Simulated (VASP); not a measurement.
# Hf2SiMo3 (P4/mmm) in VASP: a series of runs

Runs on Hf2SiMo3. Level: PBE. Tasks: single point, relaxation of cell and atoms.

Program: VASP 6.6.1. These are calculated values, not measurements. Logs are shortened: lines on timing, memory, paths and dates and some standing lists are left out, and cuts for length are marked.

### Step 1. The cell of the first run

The structure is tetragonal, space group P4/mmm (No. 123). The conventional cell has a = 3.569 Å, b = 3.569 Å, c = 9.791 Å, α = 90.00°, β = 90.00°, γ = 90.00°. Hf (site symmetry 4mm) has 5 Mo at 2.62 to 2.89 Å and 4 Hf at 3.57 Å and 4 Si at 3.64 Å within 3.7 Å. Within 3.3 Å of Si (site symmetry 4/mmm) lie 4 Mo at 2.52 Å. Mo (site symmetry mmm) has 4 Mo at 2.52 Å and 4 Hf at 2.89 Å within 3.3 Å. Mo (site symmetry 4/mmm) has 4 Si at 2.52 Å and 2 Hf at 2.62 Å within 3.3 Å.

The cell was built from a structure type or drawn by symmetry, and may not be a known phase.

### Step 2. Single point, PBE

INCAR reads:

```
SYSTEM = Hf2SiMo3
PREC = Accurate ; ENCUT = 500
EDIFF = 1E-6 ; ISMEAR = 0
SIGMA = 0.1 ; LREAL = .False.
LASPH = .True. ; NELM = 120
ALGO = Normal ; ISIF = 2
LWAVE = .False. ; LCHARG = .False.
GGA = PE ; NBANDS = 42
GGA_COMPAT = .False.
```

KPOINTS reads:

```
Automatic mesh
0
Gamma
  4 4 2
  0 0 0
```

POSCAR reads:

```
Hf2SiMo3
1.0
    3.5686782070      0.0000000000      0.0000000000
    0.0000000000      3.5686782070      0.0000000000
    0.0000000000      0.0000000000      9.7905321948
Hf Si Mo
2 1 3
Direct
    0.0000000000      0.0000000000      0.7323095587
    0.0000000000      0.0000000000      0.2676904413
    0.5000000000      0.5000000000      0.0000000000
    0.0000000000      0.5000000000      0.5000000000
    0.5000000000      0.0000000000      0.5000000000
    0.0000000000      0.0000000000      0.0000000000
```

Potentials or basis: VASP PAW PBE potentials, release 64 (Hf_pv, Si, Mo_sv).

Started as:

```
cat potpaw_PBE.64/Hf_pv/POTCAR potpaw_PBE.64/Si/POTCAR potpaw_PBE.64/Mo_sv/POTCAR > POTCAR
mpirun -np 1 vasp_std > vasp.out
```

OUTCAR:

```text
SYSTEM = Hf2SiMo3
   PREC = Accurate
   ENCUT = 500
   EDIFF = 1E-6
   ISMEAR = 0
   LREAL = .False.
   LASPH = .True.
   NELM = 120
   ISIF = 2
   GGA = PE

 ion  position               nearest neighbor table
   1  0.000  0.000  0.732-   6 2.62   5 2.89   4 2.89   4 2.89   5 2.89
   2  0.000  0.000  0.268-   6 2.62   5 2.89   4 2.89   4 2.89   5 2.89
   3  0.500  0.500  0.000-   6 2.52   6 2.52   6 2.52   6 2.52
   4  0.000  0.500  0.500-   5 2.52   5 2.52   5 2.52   5 2.52   2 2.89   2 2.89   1 2.89   1 2.89

   5  0.500  0.000  0.500-   4 2.52   4 2.52   4 2.52   4 2.52   1 2.89   2 2.89   1 2.89   2 2.89

   6  0.000  0.000  0.000-   3 2.52   3 2.52   3 2.52   3 2.52   1 2.62   2 2.62

  LATTYP: Found a simple tetragonal cell.
 ALAT       =     3.5686782070
 C/A-ratio  =     2.7434617600

  Lattice vectors:

 A1 = (   3.5686782070,   0.0000000000,   0.0000000000)
 A2 = (   0.0000000000,   3.5686782070,   0.0000000000)
 A3 = (   0.0000000000,   0.0000000000,   9.7905321948)

Analysis of symmetry for initial positions (statically):
=====================================================================
 Subroutine PRICEL returns:
 Original cell was already a primitive cell.

 Routine SETGRP: Setting up the symmetry group for a
 simple tetragonal supercell.

 Subroutine GETGRP returns: Found 16 space group operations
 (whereof 16 operations were pure point group operations)
 out of a pool of 16 trial point group operations.

The static configuration has the point symmetry D_4h.

Analysis of symmetry for dynamics (positions and initial velocities):
=====================================================================
 Subroutine PRICEL returns:
 Original cell was already a primitive cell.

 Routine SETGRP: Setting up the symmetry group for a
 simple tetragonal supercell.

 Subroutine GETGRP returns: Found 16 space group operations
 (whereof 16 operations were pure point group operations)
 out of a pool of 16 trial point group operations.

The dynamic configuration has the point symmetry D_4h.

 Subroutine INISYM returns: Found 16 space group operations
 (whereof 16 operations are pure point group operations),
 and found     1 'primitive' translations

----------------------------------------------------------------------------------------

                                     Primitive cell

  volume of cell :     124.6870

  direct lattice vectors                    reciprocal lattice vectors
     3.568678207  0.000000000  0.000000000     0.280215795  0.000000000  0.000000000
     0.000000000  3.568678207  0.000000000     0.000000000  0.280215795  0.000000000
     0.000000000  0.000000000  9.790532195     0.000000000  0.000000000  0.102139494

  length of vectors
     3.568678207  3.568678207  9.790532195     0.280215795  0.280215795  0.102139494

  position of ions in fractional coordinates (direct lattice)
     0.000000000  0.000000000  0.732309559
     0.000000000  0.000000000  0.267690441
     0.500000000  0.500000000  0.000000000
     0.000000000  0.500000000  0.500000000
     0.500000000  0.000000000  0.500000000
     0.000000000  0.000000000  0.000000000

  ion indices of the primitive-cell ions
   primitive index   ion index
                 1           1
                 2           2
                 3           3
                 4           4
                 5           5
                 6           6

----------------------------------------------------------------------------------------

 KPOINTS: Automatic mesh

Automatic generation of k-mesh.
 Grid dimensions read from file:
 generate k-points for:    4    4    2

 Generating k-lattice:

  Cartesian coordinates                     Fractional coordinates (reciprocal lattice)
     0.070053949  0.000000000  0.000000000     0.250000000  0.000000000  0.000000000
     0.000000000  0.070053949  0.000000000     0.000000000  0.250000000  0.000000000
     0.000000000  0.000000000  0.051069747     0.000000000  0.000000000  0.500000000

  Length of vectors
     0.070053949  0.070053949  0.051069747

  Shift w.r.t. Gamma in fractional coordinates (k-lattice)
     0.000000000  0.000000000  0.000000000

 Subroutine IBZKPT returns following result:
 ===========================================

 Found     12 irreducible k-points:

 Following reciprocal coordinates:
            Coordinates               Weight
  0.000000  0.000000  0.000000      1.000000
  0.250000  0.000000  0.000000      4.000000
  0.500000  0.000000  0.000000      2.000000
  0.250000  0.250000  0.000000      4.000000
  0.500000  0.250000  0.000000      4.000000
  0.500000  0.500000  0.000000      1.000000
  0.000000  0.000000  0.500000      1.000000
  0.250000  0.000000  0.500000      4.000000
  0.500000  0.000000  0.500000      2.000000
  0.250000  0.250000  0.500000      4.000000
  0.500000  0.250000  0.500000      4.000000
  0.500000  0.500000  0.500000      1.000000
   k-points           NKPTS =     12   k-points in BZ     NKDIM =     12   number of bands    NBANDS=     42
   number of dos      NEDOS =    301   number of ions     NIONS =      6
   total plane-waves  NPLWV =  56448
   dimension x,y,z NGX =    28 NGY =   28 NGZ =   72
   dimension x,y,z NGXF=    56 NGYF=   56 NGZF=  144
   ions per type =               2   1   3
   NGX,Y,Z   is equivalent  to a cutoff of  13.04, 13.04, 12.23 a.u.
   NGXF,Y,Z  is equivalent  to a cutoff of  26.09, 26.09, 24.45 a.u.
 SYSTEM =  Hf2SiMo3
   PREC   = accura    normal or accurate (medium, high low for compatibility)
   ISTART =      0    job   : 0-new  1-cont  2-samecut
   ICHARG =      2    charge: 1-file 2-atom 10-const
   ISPIN  =      1    spin polarized calculation?
   LNONCOLLINEAR =      F non collinear calculations
   LSORBIT =      F    spin-orbit coupling
   LASPH  =      T    aspherical Exc in radial PAW
   ENCUT  =  500.0 eV  36.75 Ry    6.06 a.u.   6.51  6.51 17.85*2*pi/ulx,y,z
   NELM   =    120;   NELMIN=  2; NELMDL= -5     # of ELM steps
   EDIFF  = 0.1E-05   stopping-criterion for ELM
   LREAL  =      F    real-space projection
   EDIFFG = 0.1E-04   stopping-criterion for IOM
   NSW    =      0    number of steps for IOM
   IBRION =     -1    ionic relax: 0-MD 1-quasi-New 2-CG
   NFREE  =      0    steps in history (QN), initial steepest desc. (CG)
   ISIF   =      2    stress and relaxation
   ISYM   =      2    0-nonsym 1-usesym 2-fastsym
   POTIM  = 0.5000    time-step for ionic-motion
   TEBEG  =    0.0;   TEEND  =   0.0 temperature during run
   PSTRESS=    0.0 pullay stress
   NELECT =      66.0000    total number of electrons
   NUPDOWN=      -1.0000    fix difference up-down
   EMIN   =  10.00;   EMAX   =-10.00  energy-range for DOS
   EFERMI =   0.00;   METHOD = LEGACY
   ISMEAR =     0;   SIGMA  =   0.10  broadening in eV -4-tet -1-fermi 0-gaus
   EFERMI_NEDOS =   21; number of points for ismear=-14 and -15
   IALGO  =     38    algorithm
   IMIX   =      4    mixing-type and parameters
     AMIX     =   0.40;   BMIX     =  1.00
     AMIX_MAG =   1.60;   BMIX_MAG =  1.00
  volume/ion in A,a.u.               =      20.78       140.24
  Fermi-wavevector in a.u.,A,eV,Ry     =   1.324288  2.502541 23.861064  1.753739
  Thomas-Fermi vector in A             =   2.453834
   LORBIT       =      0    0 simple, 1 ext, 2 COOP (PROOUT), +10 PAW based schemes
   GGA     = PE    functional components
   LHFCALC =     F    Hartree Fock is set to
   AEXX    =    0.0000 exact exchange contribution
   IVDW    =     0    specifies the selected vdW correction
   LEPSILON=     F    determine dielectric tensor
   LRPA    =     F    only Hartree local field effects (RPA)
 non-spin polarized calculation
 Gauss-broadening in eV      SIGMA  =   0.10
  energy-cutoff  :      500.00
  volume of cell :      124.69
 maximum number of plane-waves:      3196
 NGX is ok and might be reduce to    28
   NGX = 13   NGY = 13   NGZ = 35

 number of electron      65.9999997 magnetization

 Free energy of the ion-electron system (eV)
  ---------------------------------------------------
  ext. energy  EPLUGINS =         0.00000000
  ---------------------------------------------------
  free energy    TOTEN  =       -54.69397601 eV

  energy without entropy =      -54.66486811  energy(sigma->0) =      -54.67942206

 E-fermi :   7.1226     XC(G=0): -11.1803

 val. band max:        7.0855672361   @ k =   0.2500   0.2500   0.5000
 cond. band min:       7.1490308551   @ k =   0.5000   0.0000   0.0000
 fundamental gap:      0.0634636190
 Fermi energy:         7.1226408428

 k-point     1 :       0.0000    0.0000    0.0000
  band No.  band energies     occupation
      1     -53.4509      2.00000
      2     -53.4300      2.00000
      3     -52.9166      2.00000
      4     -28.1697      2.00000
      5     -28.1697      2.00000
      6     -27.7252      2.00000
[... 34 lines left out ...]
     41       9.6436      0.00000
     42       9.6436      0.00000

 k-point     2 :       0.2500    0.0000    0.0000
  band No.  band energies     occupation
      1     -53.4278      2.00000
      2     -53.3733      2.00000
      3     -52.9955      2.00000
      4     -27.9823      2.00000
      5     -27.9560      2.00000
      6     -27.7690      2.00000
[... 34 lines left out ...]
     41       9.8072      0.00000
     42      10.2102      0.00000

 k-point     3 :       0.5000    0.0000    0.0000
  band No.  band energies     occupation
      1     -53.4256      2.00000
      2     -53.1853      2.00000
      3     -53.1849      2.00000
      4     -27.8123      2.00000
      5     -27.7174      2.00000
      6     -27.5306      2.00000
[... 34 lines left out ...]
     41       9.4862      0.00000
     42       9.4999      0.00000

 k-point     4 :       0.2500    0.2500    0.0000
  band No.  band energies     occupation
      1     -53.4257      2.00000
      2     -53.3168      2.00000
      3     -53.0495      2.00000
      4     -28.3193      2.00000
      5     -27.7651      2.00000
      6     -27.7619      2.00000
[... 34 lines left out ...]
     41       9.4646      0.00000
     42       9.6844      0.00000

 k-point     5 :       0.5000    0.2500    0.0000
  band No.  band energies     occupation
      1     -53.4236      2.00000
      2     -53.1819      2.00000
      3     -53.1817      2.00000
      4     -28.2321      2.00000
      5     -28.0878      2.00000
      6     -27.8053      2.00000
[... 34 lines left out ...]
     41       9.8806      0.00000
     42      10.4074      0.00000

 k-point     6 :       0.5000    0.5000    0.0000
  band No.  band energies     occupation
      1     -53.4215      2.00000
      2     -53.1785      2.00000
      3     -53.1785      2.00000
      4     -28.5313      2.00000
      5     -28.3774      2.00000
      6     -27.7983      2.00000
[... 34 lines left out ...]
     41       9.8995      0.00000
     42      10.2145      0.00000

 k-point     7 :       0.0000    0.0000    0.5000
  band No.  band energies     occupation
      1     -53.4509      2.00000
      2     -53.4300      2.00000
      3     -52.9166      2.00000
      4     -28.1696      2.00000
      5     -28.1696      2.00000
      6     -27.7252      2.00000
[... 34 lines left out ...]
     41      10.1247      0.00000
     42      10.1247      0.00000

 k-point     8 :       0.2500    0.0000    0.5000
  band No.  band energies     occupation
      1     -53.4278      2.00000
      2     -53.3733      2.00000
      3     -52.9955      2.00000
      4     -27.9827      2.00000
      5     -27.9560      2.00000
      6     -27.7690      2.00000
[... 34 lines left out ...]
     41       9.5408      0.00000
     42      10.1896      0.00000

 k-point     9 :       0.5000    0.0000    0.5000
  band No.  band energies     occupation
      1     -53.4256      2.00000
      2     -53.1853      2.00000
      3     -53.1850      2.00000
      4     -27.8124      2.00000
      5     -27.7174      2.00000
      6     -27.5419      2.00000
[... 34 lines left out ...]
     41       9.4505      0.00000
     42       9.5028      0.00000

 k-point    10 :       0.2500    0.2500    0.5000
  band No.  band energies     occupation
      1     -53.4257      2.00000
      2     -53.3168      2.00000
      3     -53.0495      2.00000
      4     -28.3197      2.00000
      5     -27.7651      2.00000
      6     -27.7619      2.00000
[... 34 lines left out ...]
     41       9.5851      0.00000
     42       9.6094      0.00000

 k-point    11 :       0.5000    0.2500    0.5000
  band No.  band energies     occupation
      1     -53.4236      2.00000
      2     -53.1819      2.00000
      3     -53.1817      2.00000
      4     -28.2335      2.00000
      5     -28.0878      2.00000
      6     -27.8053      2.00000
[... 34 lines left out ...]
     41       9.5750      0.00000
     42       9.6971      0.00000

 k-point    12 :       0.5000    0.5000    0.5000
  band No.  band energies     occupation
      1     -53.4215      2.00000
      2     -53.1785      2.00000
      3     -53.1785      2.00000
      4     -28.5324      2.00000
      5     -28.3774      2.00000
      6     -27.7983      2.00000
[... 34 lines left out ...]
     41       9.7209      0.00000
     42      10.6522      0.00000

------------------------ aborting loop because EDIFF is reached ----------------------------------------

  FORCE on cell =-STRESS in cart. coord.  units (eV):
  Direction    XX          YY          ZZ          XY          YZ          ZX
  --------------------------------------------------------------------------------------
  -------------------------------------------------------------------------------------
  Total       -0.0935723     -0.0935723     -0.5934231      0.0000000      0.0000000     -0.0000000
  in kB       -1.2023661     -1.2023661     -7.6252479      0.0000000      0.0000000     -0.0000000
  external PRESSURE =      -3.3433267 kB  Pullay stress =       0.0000000 kB

 VOLUME and BASIS-vectors are now :
 -----------------------------------------------------------------------------
  energy-cutoff  :      500.00
  volume of cell :      124.69
      direct lattice vectors                 reciprocal lattice vectors
     3.568678207  0.000000000  0.000000000     0.280215795  0.000000000  0.000000000
     0.000000000  3.568678207  0.000000000     0.000000000  0.280215795  0.000000000
     0.000000000  0.000000000  9.790532195     0.000000000  0.000000000  0.102139494

 POSITION                                       TOTAL-FORCE (eV/Angst)
 -----------------------------------------------------------------------------------
      0.00000      0.00000      7.16970         0.000000      0.000000      0.006457
      0.00000      0.00000      2.62083         0.000000     -0.000000     -0.006457
      1.78434      1.78434      0.00000        -0.000000      0.000000      0.000000
      0.00000      1.78434      4.89527        -0.000000      0.000000      0.000000
      1.78434      0.00000      4.89527        -0.000000      0.000000      0.000000
      0.00000      0.00000      0.00000        -0.000000      0.000000      0.000000
 -----------------------------------------------------------------------------------
    total drift:                               -0.000000     -0.000000      0.000000

  FREE ENERGIE OF THE ION-ELECTRON SYSTEM (eV)
  ---------------------------------------------------
  free  energy   TOTEN  =       -54.6939760079 eV

  energy  without entropy=      -54.6648681109  energy(sigma->0) =      -54.67942206
```

Run time: 2.3 min. Hardware: 1 thread of Intel Xeon 8259CL, shared host; peak memory 0.25 GiB.

Results:

| Item | Value |
| --- | --- |
| Free energy | -54.6940 eV |
| Pressure | -0.3 GPa |
| Largest force | 0.006 eV/Å |
| Band gap on the k mesh | zero (bands 33 and 34 overlap by 1.53 eV) |

Forces on the atoms (eV/Å):
```
Hf   0.000  0.000  0.006
Hf   0.000  0.000 -0.006
Si   0.000  0.000  0.000
Mo   0.000  0.000  0.000
Mo   0.000  0.000  0.000
Mo   0.000  0.000  0.000
```

Caveat: the k points lie up to 0.44 Å⁻¹ apart, too coarse for converged energies and pressures of a metal; spin-orbit coupling is left out, which moves the levels of the heavy elements.

### Step 3. Single point, PBE

This run uses another cell than the first one, of 21.75 Å³/atom.

INCAR reads:

```
SYSTEM = Hf2SiMo3
PREC = Accurate
ENCUT = 500
EDIFF = 1E-6
ISMEAR = 0
SIGMA = 0.1
LREAL = .False.
LASPH = .True.
NELM = 120
ALGO = Normal
ISIF = 2
LWAVE = .False.
LCHARG = .True.
GGA = PE
LELF = .True.
LVHAR = .True.
NBANDS = 42
GGA_COMPAT = .False.
```

KPOINTS reads:

```
regular mesh
0
Gamma
  4 4 2
  0 0 0
```

POSCAR reads:

```
Hf2SiMo3
1.0
    4.1486590300      0.0000000000      0.0000000000
    0.0000000000      4.1486590300      0.0000000000
    0.0000000000      0.0000000000      7.5835909000
Hf Si Mo
2 1 3
Direct
    0.0000000000      0.0000000000      0.6772070400
    0.0000000000      0.0000000000      0.3227929600
    0.5000000000      0.5000000000      0.0000000000
    0.0000000000      0.5000000000      0.5000000000
    0.5000000000      0.0000000000      0.5000000000
    0.0000000000      0.0000000000      0.0000000000
```

Potentials or basis: VASP PAW PBE potentials, release 64 (Hf_pv, Si, Mo_sv).

Started as:

```
cat potpaw_PBE.64/Hf_pv/POTCAR potpaw_PBE.64/Si/POTCAR potpaw_PBE.64/Mo_sv/POTCAR > POTCAR
mpirun -np 1 vasp_std > vasp.out
```

Wall time 2.1 min (1 thread of Intel Xeon 8259CL, shared host); peak memory 0.24 GiB.

It converged, with:

- Free energy: -47.3450 eV
- Pressure: 11.7 GPa
- Largest force: 5.750 eV/Å
- Band gap on the k mesh: zero (bands 33 and 34 overlap by 0.75 eV)

Forces on the atoms (eV/Å):
```
Hf   0.000  0.000  5.750
Hf   0.000  0.000 -5.750
Si   0.000  0.000  0.000
Mo   0.000  0.000  0.000
Mo   0.000  0.000  0.000
Mo   0.000  0.000  0.000
```

Stress tensor (GPa, compression positive):
```
 0.48  0.00  0.00
 0.00  0.48  0.00
 0.00  0.00 34.14
```

Levels at points of the mesh, in eV from the Fermi level:
| k point | band 29 | band 30 | band 31 | band 32 | band 33 | band 34 | band 35 | band 36 | band 37 | band 38 |
| --- | --- | --- | --- | --- | --- | --- | --- | --- | --- | --- |
| (0.00, 0.00, 0.00) | -0.62 | -0.62 | -0.36 | -0.24 | 0.01 | 0.01 | 1.08 | 1.08 | 1.33 | 1.46 |
| (0.50, 0.00, 0.00) | -1.60 | -1.46 | -1.10 | -0.71 | -0.04 | -0.03 | 0.04 | 0.14 | 0.36 | 0.92 |
| (0.50, 0.50, 0.00) | -1.80 | -0.69 | -0.28 | -0.28 | 0.38 | 0.38 | 0.58 | 0.61 | 0.89 | 1.50 |
| (0.00, 0.00, 0.50) | -1.36 | -1.36 | -0.40 | -0.39 | 0.09 | 0.09 | 0.50 | 1.17 | 1.17 | 1.45 |
| (0.50, 0.00, 0.50) | -1.08 | -1.05 | -0.87 | -0.80 | -0.67 | -0.37 | 0.16 | 0.59 | 0.61 | 1.16 |
| (0.50, 0.50, 0.50) | -1.60 | -1.00 | -0.72 | 0.05 | 0.05 | 0.25 | 0.25 | 0.69 | 1.14 | 1.49 |

Caveat: the k points lie up to 0.41 Å⁻¹ apart, too coarse for converged energies and pressures of a metal; spin-orbit coupling is left out, which moves the levels of the heavy elements; forces of over 1 eV/Å act on the atoms, so gaps and moduli don't describe the material at rest.

[end of part 1 of 2]
